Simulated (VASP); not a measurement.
```
CELL_PARAMETERS angstrom
      3.84845     0.00000     0.00000
      0.00000     3.86779     0.00000
      0.00000     0.00000     5.05264
ATOMIC_POSITIONS crystal
  Sn 0.50000 0.00000 0.76982
  Sn 0.00000 0.50000 0.23018
  O  0.50000 0.50000 0.00000
  O  0.00000 0.00000 0.00000
```

These are PBE GGA, VASP's PBE PAW potentials (set 64) (plane waves; VASP 6.6.1) values and carry that method's errors. Run with 600 eV cut-off, 6×6×4 Γ-centred mesh, Gaussian smearing of 0.050 eV, potentials Sn_d O.

Without a dispersion term in the relaxation, distances and binding between the weakly bound layers, chains or molecules are unreliable, and so is what depends on them.

### Question
Estimate the energy per atom (σ→0), largest force.

### Answer

```
Property                        Result
---------------------  ---------------
energy per atom (σ→0)   -5.682 eV/atom
largest force          0.00209 Ry/bohr
```

The absolute energy has meaning only against runs of the same code, potentials and settings.

The compound is SnO in the litharge structure. This cell was strained or had an atom moved on purpose.
